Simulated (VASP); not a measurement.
# NbTe2 (Fm-3m) in VASP: further runs

The runs below take NbTe2 through single point, with PBE.

Program: VASP 6.6.1. These are calculated values, not measurements. Logs are shortened: lines on timing, memory, paths and dates and some standing lists are left out, and cuts for length are marked.

## Step 1: The cell of the first run

It takes space group Fm-3m (No. 225, cubic). The conventional cell has a = 6.635 Å, b = 6.635 Å, c = 6.635 Å, α = 90.00°, β = 90.00°, γ = 90.00°. Nb (site symmetry m-3m) has 8 Te at 2.87 Å within 3.8 Å. Te (site symmetry -43m) has 4 Nb at 2.87 Å and 6 Te at 3.32 Å within 3.8 Å.

## Step 2: Single point, PBE

INCAR reads:

```
SYSTEM = NbTe2
  ALGO = Normal
  EDIFF = 1E-6
  ENCUT = 500
  GGA = PE
  GGA_COMPAT = .FALSE.
  ISIF = 2
  ISMEAR = -1
  LASPH = .TRUE.
  LCHARG = .FALSE.
  LREAL = .FALSE.
  LWAVE = .FALSE.
  NBANDS = 20
  NELM = 120
  PREC = Accurate
  SIGMA = 0.1
```

KPOINTS reads:

```
k-points
0
G
  7 7 7
  0 0 0
```

POSCAR reads:

```
NbTe2
1.0
    0.0000000000      3.3175973486      3.3175973486
    3.3175973486      0.0000000000      3.3175973486
    3.3175973486      3.3175973486      0.0000000000
Nb Te
1 2
Direct
    0.0000000000      0.0000000000      0.0000000000
    0.2500000000      0.2500000000      0.2500000000
    0.7500000000      0.7500000000      0.7500000000
```

Potentials or basis: VASP PAW PBE potentials, release 64 (Nb_sv, Te).

Run with:

```
cat potpaw_PBE.64/Nb_sv/POTCAR potpaw_PBE.64/Te/POTCAR > POTCAR
mpirun -np 1 vasp_std > vasp.out
```

OUTCAR:

```text
SYSTEM = NbTe2
   EDIFF = 1E-6
   ENCUT = 500
   GGA = PE
   ISIF = 2
   ISMEAR = -1
   LASPH = .TRUE.
   LREAL = .FALSE.
   NELM = 120
   PREC = Accurate

 ion  position               nearest neighbor table
   1  0.000  0.000  0.000-   3 2.87   3 2.87   3 2.87   2 2.87   3 2.87   2 2.87   2 2.87   2 2.87

   2  0.250  0.250  0.250-   1 2.87   1 2.87   1 2.87   1 2.87   3 3.32   3 3.32   3 3.32   3 3.32
                             3 3.32   3 3.32
   3  0.750  0.750  0.750-   1 2.87   1 2.87   1 2.87   1 2.87   2 3.32   2 3.32   2 3.32   2 3.32
                             2 3.32   2 3.32

  LATTYP: Found a face centered cubic cell.
 ALAT       =     6.6351946972

  Lattice vectors:

 A1 = (   0.0000000000,   3.3175973486,   3.3175973486)
 A2 = (   3.3175973486,   0.0000000000,   3.3175973486)
 A3 = (   3.3175973486,   3.3175973486,   0.0000000000)

Analysis of symmetry for initial positions (statically):
=====================================================================
 Subroutine PRICEL returns:
 Original cell was already a primitive cell.

 Routine SETGRP: Setting up the symmetry group for a
 face centered cubic supercell.

 Subroutine GETGRP returns: Found 48 space group operations
 (whereof 48 operations were pure point group operations)
 out of a pool of 48 trial point group operations.

The static configuration has the point symmetry O_h .

Analysis of symmetry for dynamics (positions and initial velocities):
=====================================================================
 Subroutine PRICEL returns:
 Original cell was already a primitive cell.

 Routine SETGRP: Setting up the symmetry group for a
 face centered cubic supercell.

 Subroutine GETGRP returns: Found 48 space group operations
 (whereof 48 operations were pure point group operations)
 out of a pool of 48 trial point group operations.

The dynamic configuration has the point symmetry O_h .

 Subroutine INISYM returns: Found 48 space group operations
 (whereof 48 operations are pure point group operations),
 and found     1 'primitive' translations

----------------------------------------------------------------------------------------

                                     Primitive cell

  volume of cell :      73.0300

  direct lattice vectors                    reciprocal lattice vectors
     0.000000000  3.317597349  3.317597349    -0.150711478  0.150711478  0.150711478
     3.317597349  0.000000000  3.317597349     0.150711478 -0.150711478  0.150711478
     3.317597349  3.317597349  0.000000000     0.150711478  0.150711478 -0.150711478

  length of vectors
     4.691791165  4.691791165  4.691791165     0.261039937  0.261039937  0.261039937

  position of ions in fractional coordinates (direct lattice)
     0.000000000  0.000000000  0.000000000
     0.250000000  0.250000000  0.250000000
     0.750000000  0.750000000  0.750000000

  ion indices of the primitive-cell ions
   primitive index   ion index
                 1           1
                 2           2
                 3           3

----------------------------------------------------------------------------------------

 KPOINTS: k-points

Automatic generation of k-mesh.
 Grid dimensions read from file:
 generate k-points for:    7    7    7

 Generating k-lattice:

  Cartesian coordinates                     Fractional coordinates (reciprocal lattice)
    -0.021530211  0.021530211  0.021530211     0.142857143  0.000000000  0.000000000
     0.021530211 -0.021530211  0.021530211     0.000000000  0.142857143  0.000000000
     0.021530211  0.021530211 -0.021530211     0.000000000  0.000000000  0.142857143

  Length of vectors
     0.037291420  0.037291420  0.037291420

  Shift w.r.t. Gamma in fractional coordinates (k-lattice)
     0.000000000  0.000000000  0.000000000

 Subroutine IBZKPT returns following result:
 ===========================================

 Found     20 irreducible k-points:

 Following reciprocal coordinates:
            Coordinates               Weight
  0.000000  0.000000  0.000000      1.000000
  0.142857  0.000000  0.000000      8.000000
  0.285714  0.000000  0.000000      8.000000
  0.428571  0.000000  0.000000      8.000000
  0.142857  0.142857  0.000000      6.000000
  0.285714  0.142857  0.000000     24.000000
[... 12 lines left out ...]
 -0.428571  0.428571  0.142857     24.000000
 -0.285714  0.428571  0.142857     24.000000
   k-points           NKPTS =     20   k-points in BZ     NKDIM =     20   number of bands    NBANDS=     20
   number of dos      NEDOS =    301   number of ions     NIONS =      3
   total plane-waves  NPLWV =  46656
   dimension x,y,z NGX =    36 NGY =   36 NGZ =   36
   dimension x,y,z NGXF=    72 NGYF=   72 NGZF=   72
   ions per type =               1   2
   NGX,Y,Z   is equivalent  to a cutoff of  12.76, 12.76, 12.76 a.u.
   NGXF,Y,Z  is equivalent  to a cutoff of  25.51, 25.51, 25.51 a.u.
 SYSTEM =  NbTe2
   PREC   = accura    normal or accurate (medium, high low for compatibility)
   ISTART =      0    job   : 0-new  1-cont  2-samecut
   ICHARG =      2    charge: 1-file 2-atom 10-const
   ISPIN  =      1    spin polarized calculation?
   LNONCOLLINEAR =      F non collinear calculations
   LSORBIT =      F    spin-orbit coupling
   LASPH  =      T    aspherical Exc in radial PAW
   ENCUT  =  500.0 eV  36.75 Ry    6.06 a.u.   8.55  8.55  8.55*2*pi/ulx,y,z
   NELM   =    120;   NELMIN=  2; NELMDL= -5     # of ELM steps
   EDIFF  = 0.1E-05   stopping-criterion for ELM
   LREAL  =      F    real-space projection
   EDIFFG = 0.1E-04   stopping-criterion for IOM
   NSW    =      0    number of steps for IOM
   IBRION =     -1    ionic relax: 0-MD 1-quasi-New 2-CG
   NFREE  =      0    steps in history (QN), initial steepest desc. (CG)
   ISIF   =      2    stress and relaxation
   ISYM   =      2    0-nonsym 1-usesym 2-fastsym
   POTIM  = 0.5000    time-step for ionic-motion
   TEBEG  =    0.0;   TEEND  =   0.0 temperature during run
   PSTRESS=    0.0 pullay stress
   NELECT =      25.0000    total number of electrons
   NUPDOWN=      -1.0000    fix difference up-down
   EMIN   =  10.00;   EMAX   =-10.00  energy-range for DOS
   EFERMI =   0.00;   METHOD = LEGACY
   ISMEAR =    -1;   SIGMA  =   0.10  broadening in eV -4-tet -1-fermi 0-gaus
   EFERMI_NEDOS =   21; number of points for ismear=-14 and -15
   IALGO  =     38    algorithm
   IMIX   =      4    mixing-type and parameters
     AMIX     =   0.40;   BMIX     =  1.00
     AMIX_MAG =   1.60;   BMIX_MAG =  1.00
  volume/ion in A,a.u.               =      24.34       164.28
  Fermi-wavevector in a.u.,A,eV,Ry     =   1.145217  2.164147 17.844343  1.311522
  Thomas-Fermi vector in A             =   2.281906
   LORBIT       =      0    0 simple, 1 ext, 2 COOP (PROOUT), +10 PAW based schemes
   GGA     = PE    functional components
   LHFCALC =     F    Hartree Fock is set to
   AEXX    =    0.0000 exact exchange contribution
   IVDW    =     0    specifies the selected vdW correction
   LEPSILON=     F    determine dielectric tensor
   LRPA    =     F    only Hartree local field effects (RPA)
 non-spin polarized calculation
  energy-cutoff  :      500.00
  volume of cell :       73.03
 maximum number of plane-waves:      1874
 NGX is ok and might be reduce to    36
   NGX = 17   NGY = 17   NGZ = 17

 number of electron      25.0000001 magnetization

 Free energy of the ion-electron system (eV)
  ---------------------------------------------------
  ext. energy  EPLUGINS =         0.00000000
  ---------------------------------------------------
  free energy    TOTEN  =       -16.28266023 eV

  energy without entropy =      -16.12065154  energy(sigma->0) =      -16.20165588

 E-fermi :   9.3743     XC(G=0): -10.5815

 val. band max:        9.3740000847   @ k =   0.4286   0.2857   0.0000
 cond. band min:       9.4060291509   @ k =  -0.4286   0.2857   0.1429
 fundamental gap:      0.0320290662
 Fermi energy:         9.3742692278

 k-point     1 :       0.0000    0.0000    0.0000
  band No.  band energies     occupation
      1     -45.6518      2.00000
      2     -21.7697      2.00000
      3     -21.7697      2.00000
      4     -21.7697      2.00000
      5      -4.4452      2.00000
      6       0.1858      2.00000
[... 12 lines left out ...]
     19      13.3155      0.00000
     20      13.3155      0.00000

 k-point     2 :       0.1429    0.0000    0.0000
  band No.  band energies     occupation
      1     -45.6517      2.00000
      2     -21.7741      2.00000
      3     -21.7703      2.00000
      4     -21.7703      2.00000
      5      -4.2614      2.00000
      6      -0.2726      2.00000
[... 12 lines left out ...]
     19      13.9917      0.00000
     20      14.4608      0.00000

 k-point     3 :       0.2857    0.0000    0.0000
  band No.  band energies     occupation
      1     -45.6513      2.00000
      2     -21.7840      2.00000
      3     -21.7718      2.00000
      4     -21.7718      2.00000
      5      -3.7469      2.00000
      6      -1.1582      2.00000
[... 12 lines left out ...]
     19      15.0850      0.00000
     20      15.0850      0.00000

 k-point     4 :       0.4286    0.0000    0.0000
  band No.  band energies     occupation
      1     -45.6511      2.00000
      2     -21.7919      2.00000
      3     -21.7730      2.00000
      4     -21.7730      2.00000
      5      -3.0195      2.00000
      6      -2.0508      2.00000
[... 12 lines left out ...]
     19      16.2645      0.00000
     20      16.2645      0.00000

 k-point     5 :       0.1429    0.1429    0.0000
  band No.  band energies     occupation
      1     -45.6516      2.00000
      2     -21.7744      2.00000
      3     -21.7712      2.00000
      4     -21.7712      2.00000
      5      -4.2010      2.00000
      6      -0.3664      2.00000
[... 12 lines left out ...]
     19      14.9816      0.00000
     20      14.9817      0.00000

 k-point     6 :       0.2857    0.1429    0.0000
  band No.  band energies     occupation
      1     -45.6513      2.00000
      2     -21.7816      2.00000
      3     -21.7728      2.00000
      4     -21.7727      2.00000
      5      -3.8009      2.00000
      6      -0.9943      2.00000
[... 12 lines left out ...]
     19      15.7031      0.00000
     20      16.0084      0.00000

 k-point     7 :       0.4286    0.1429    0.0000
  band No.  band energies     occupation
      1     -45.6511      2.00000
      2     -21.7894      2.00000
      3     -21.7750      2.00000
      4     -21.7739      2.00000
      5      -3.1527      2.00000
      6      -1.7776      2.00000
[... 12 lines left out ...]
     19      16.5755      0.00000
     20      16.9747      0.00000
[... 185 lines left out ...]
 k-point    16 :      -0.4286    0.4286    0.0000
  band No.  band energies     occupation
      1     -45.6508      2.00000
      2     -21.7925      2.00000
      3     -21.7796      2.00000
      4     -21.7771      2.00000
      5      -2.5963      2.00000
      6      -1.8409      2.00000
[... 12 lines left out ...]
     19      16.3065      0.00000
     20      16.8248      0.00000

 k-point    17 :       0.4286    0.2857    0.1429
  band No.  band energies     occupation
      1     -45.6511      2.00000
      2     -21.7860      2.00000
      3     -21.7770      2.00000
      4     -21.7737      2.00000
      5      -3.3415      2.00000
      6      -1.4717      2.00000
[... 12 lines left out ...]
     19      15.8129      0.00000
     20      16.6869      0.00000

 k-point    18 :      -0.4286    0.2857    0.1429
  band No.  band energies     occupation
      1     -45.6509      2.00000
      2     -21.7889      2.00000
      3     -21.7804      2.00000
      4     -21.7750      2.00000
      5      -2.7188      2.00000
      6      -2.0486      2.00000
[... 12 lines left out ...]
     19      15.4576      0.00000
     20      17.3139      0.00000

 k-point    19 :      -0.4286    0.4286    0.1429
  band No.  band energies     occupation
      1     -45.6508      2.00000
      2     -21.7904      2.00000
      3     -21.7802      2.00000
      4     -21.7771      2.00000
      5      -2.6526      2.00000
      6      -1.8836      2.00000
[... 12 lines left out ...]
     19      15.8184      0.00000
     20      16.6249      0.00000

 k-point    20 :      -0.2857    0.4286    0.1429
  band No.  band energies     occupation
      1     -45.6508      2.00000
      2     -21.7871      2.00000
      3     -21.7847      2.00000
      4     -21.7768      2.00000
      5      -2.3147      2.00000
      6      -2.2494      2.00000
[... 12 lines left out ...]
     19      14.9729      0.00000
     20      17.2467      0.00000

------------------------ aborting loop because EDIFF is reached ----------------------------------------

  FORCE on cell =-STRESS in cart. coord.  units (eV):
  Direction    XX          YY          ZZ          XY          YZ          ZX
  --------------------------------------------------------------------------------------
  -------------------------------------------------------------------------------------
  Total        4.4963946      4.4963946      4.4963946     -0.0000000     -0.0000000      0.0000000
  in kB       98.6447513     98.6447513     98.6447513     -0.0000000     -0.0000000      0.0000000
  external PRESSURE =      98.6447513 kB  Pullay stress =       0.0000000 kB

 VOLUME and BASIS-vectors are now :
 -----------------------------------------------------------------------------
  energy-cutoff  :      500.00
  volume of cell :       73.03
      direct lattice vectors                 reciprocal lattice vectors
     0.000000000  3.317597349  3.317597349    -0.150711478  0.150711478  0.150711478
     3.317597349  0.000000000  3.317597349     0.150711478 -0.150711478  0.150711478
     3.317597349  3.317597349  0.000000000     0.150711478  0.150711478 -0.150711478

 POSITION                                       TOTAL-FORCE (eV/Angst)
 -----------------------------------------------------------------------------------
      0.00000      0.00000      0.00000        -0.000000     -0.000000     -0.000000
      1.65880      1.65880      1.65880         0.000000     -0.000000     -0.000000
      4.97640      4.97640      4.97640        -0.000000      0.000000      0.000000
 -----------------------------------------------------------------------------------
    total drift:                               -0.000000      0.000000      0.000000

  FREE ENERGIE OF THE ION-ELECTRON SYSTEM (eV)
  ---------------------------------------------------
  free  energy   TOTEN  =       -16.2826602313 eV

  energy  without entropy=      -16.1206515367  energy(sigma->0) =      -16.20165588
```

Run time: 46 s. Hardware: 1 thread of Intel Xeon Platinum 8259CL at 2.50GHz (Skylake/Cascade Lake), shared host; peak memory 0.2 GiB.

Results:

| Quantity | Value |
| --- | --- |
| Free energy | -16.2827 eV |
| Pressure | 9.9 GPa |
| Band gap on the k mesh | zero (an odd number of electrons rules out a gap without spin polarisation) |

Caveat: the cell stands under pressure; spin-orbit coupling is left out, which moves the levels of the heavy elements; an odd number of electrons without spin polarisation forces a metal; a magnetic or distorted state may lie lower.

## Step 3: Single point, PBE

This run uses another cell than the first one, of 27.00 Å³/atom.

INCAR reads:

```
PREC = Accurate ; ENCUT = 500
EDIFF = 1E-6 ; ISMEAR = -1
SIGMA = 0.1 ; LREAL = F
LASPH = T ; NELM = 120
ALGO = Normal ; ISIF = 2
LWAVE = F ; LCHARG = T
GGA = PE ; LELF = T
LVHAR = T ; NBANDS = 20
GGA_COMPAT = F
```

KPOINTS reads:

```
Automatic mesh
0
Gamma
  7 7 7
```

POSCAR reads:

```
NbTe2
1.0
    0.0000000000      3.4342927807      3.4342927807
    3.4342927807      0.0000000000      3.4342927807
    3.4342927807      3.4342927807      0.0000000000
Nb Te
1 2
Direct
    0.0000000000      0.0000000000      0.0000000000
    0.2500000000      0.2500000000      0.2500000000
    0.7500000000      0.7500000000      0.7500000000
```

Potentials or basis: VASP PAW PBE potentials, release 64 (Nb_sv, Te).

Run with:

```
cat potpaw_PBE.64/Nb_sv/POTCAR potpaw_PBE.64/Te/POTCAR > POTCAR
mpirun -np 1 vasp_std > vasp.out
```

It took 50 s on 1 thread of Intel Xeon Platinum 8259CL at 2.50GHz (Skylake/Cascade Lake), shared host; peak memory 0.21 GiB.

The run converged. Its results:

- Free energy: -16.5056 eV
- Pressure: -0.1 GPa
- Band gap on the k mesh: zero (an odd number of electrons rules out a gap without spin polarisation)

Levels at points of the mesh, in eV from the Fermi level:
```csv
k point,band 9,band 10,band 11,band 12,band 13,band 14,band 15,band 16,band 17,band 18
"(0.00, 0.00, 0.00)",-4.66,-0.43,-0.43,-0.09,-0.09,-0.09,3.36,3.36,3.36,3.39
```

Caveat: spin-orbit coupling is left out, which moves the levels of the heavy elements; an odd number of electrons without spin polarisation forces a metal; a magnetic or distorted state may lie lower.

The gap in the log of VASP goes by the Fermi energy; the results here count the filled bands.